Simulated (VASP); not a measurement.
The input files of a VASP run:

### POSCAR
```
MnAs
1
    1.8972000000    -3.2860460000     0.0000000000
    1.8972000000     3.2860460000     0.0000000000
    0.0000000000     0.0000000000     5.8140000000
Mn As
2 2
Direct
  0.0000000000   0.0000000000   0.5000000000
  0.0000000000   0.0000000000   0.0000000000
  0.3333330000   0.6666670000   0.2500000000
  0.6666670000   0.3333330000   0.7500000000
```

**INCAR**
```
SYSTEM = MnAs
PREC = Accurate
ENCUT = 400
EDIFF = 1E-6
NELM = 100
ALGO = Normal
LREAL = .FALSE.
LASPH = .TRUE.
ISMEAR = 1
SIGMA = 0.1
GGA = PE
LMAXMIX = 4
ISPIN = 2
MAGMOM = 3.6 3.6 0.0 0.0
LORBIT = 10
LWAVE = .FALSE.
LCHARG = .FALSE.
ISIF = 2
ICHARG = 11
```

File KPOINTS:
```
Automatic mesh
0
Gamma
7 7 4
0 0 0
```

POTCAR, in this order: Mn_pv As (PBE.64 set). Program: vasp_std.

Q: What happens when VASP runs on this input?

A: There is a fault: ICHARG = 11 asks for a fixed density, but there is no CHGCAR. VASP stops with an error: ERROR: charge density could not be read from file CHGCAR for ICHARG>10 ----> I REFUSE TO CONTINUE WITH THIS SICK JOB ... BYE!!! <----

### standard output
```
 POSCAR found type information on POSCAR MnAs
 POSCAR found :  2 types and       4 ions
 Reading from existing POTCAR
 Reading from existing POTCAR
 LDA part: xc-table for (Slater+PW92), standard interpolation
 WARNING: stress and forces are not correct
 POSCAR, INCAR and KPOINTS ok, starting setup
 WAVECAR not read
 WARNING: CHGCAR is incomplete

 -----------------------------------------------------------------------------
|                                                                             |
|     EEEEEEE  RRRRRR   RRRRRR   OOOOOOO  RRRRRR      ###     ###     ###     |
|     E        R     R  R     R  O     O  R     R     ###     ###     ###     |
|     E        R     R  R     R  O     O  R     R     ###     ###     ###     |
|     EEEEE    RRRRRR   RRRRRR   O     O  RRRRRR       #       #       #      |
|     E        R   R    R   R    O     O  R   R                               |
|     E        R    R   R    R   O     O  R    R      ###     ###     ###     |
|     EEEEEEE  R     R  R     R  OOOOOOO  R     R     ###     ###     ###     |
|                                                                             |
|     ICHARG>10                                                               |
|                                                                             |
|       ---->  I REFUSE TO CONTINUE WITH THIS SICK JOB ... BYE!!! <----       |
|                                                                             |
 -----------------------------------------------------------------------------
```

To mend it, run self-consistently first and keep its CHGCAR, or remove ICHARG. The plain static run on this cell (PBE GGA, plane waves, VASP's PBE PAW potentials (set 64)) converges, and its OSZICAR ends with
```
   1 F= -.28080342E+02 E0= -.28080589E+02  d E =0.740848E-03  mag=     6.6974
```

The compound is MnAs in the NiAs type structure. The cell was not relaxed at this level.
